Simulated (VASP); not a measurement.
Here is the system:

```
CELL_PARAMETERS angstrom
      3.31975     0.00000     0.00000
     -1.65987     2.87499     0.00000
      0.00000     0.00000    22.09874
ATOMIC_POSITIONS crystal
  Mo 0.66667 0.33333 0.50000
  Se 0.33333 0.66667 0.57557
  Se 0.33333 0.66667 0.42443
```

All values below come from PBE GGA, VASP's PBE PAW potentials (set 64) (plane waves; VASP). Settings: PREC = Normal, 400 eV cut-off, 12×12×1 Γ-centred mesh, Gaussian smearing of 0.050 eV, potentials Mo_sv Se.

Q: Predict the energy per atom (σ→0), band gap (on the k-mesh) with the smallest direct gap where there is one.

A: 
The band gap (on the k-mesh) comes out as 1.45 eV, the smallest direct gap (on the k-mesh) comes out as 1.45 eV and the energy per atom (σ→0) is -6.662 eV/atom.

The absolute energy has meaning only against runs of the same code, potentials and settings.

The cell is a sheet with vacuum, built from MoSe2 (2H layered).
